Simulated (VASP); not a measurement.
The cell holds one HfN (rock salt) (100) slab, with vacuum along c, ions free to move until forces fall under 0.03 eV/Å, no reconstruction beyond this cell, dipole correction on.

Input:

```
HfN
1.0
    3.20630     0.00000     0.00000
    0.00000     3.20630     0.00000
    0.00000     0.00000    33.18529
Hf N
8 8
Direct
  0.00000   0.50000   0.26434
  0.50000   0.00000   0.32932
  0.00000   0.50000   0.39678
  0.50000   0.00000   0.46678
  0.00000   0.50000   0.53322
  0.50000   0.00000   0.60322
  0.00000   0.50000   0.67068
  0.50000   0.00000   0.73566
  0.00000   0.50000   0.32890
  0.50000   0.00000   0.25825
  0.00000   0.50000   0.46463
  0.50000   0.00000   0.39831
  0.00000   0.50000   0.60169
  0.50000   0.00000   0.53537
  0.00000   0.50000   0.74175
  0.50000   0.00000   0.67110
```

All values below come from PBE GGA, VASP's PBE PAW potentials (set 64) (plane waves; VASP 6.6.1). Run with 450 eV cut-off, 9×9×1 Γ-centred mesh, first-order Methfessel-Paxton smearing of 0.10 eV, potentials Hf_pv N.

Slab and bulk use different k-meshes, so the surface energy is good to a few per cent at best. Unless said otherwise, spin-orbit coupling is left out, though it shifts the bands of the heavy elements here.

Predict its surface energy, work function, band gap (on the k-mesh).

The surface energy comes out as 1.43 J/m² and the work function comes out as 2.24 eV. The band gap (on the k-mesh) comes out as none (metal, semimetal or under 0.01 eV).

The cell is a thin slab with vacuum, built from HfN (rock salt): (100) face.
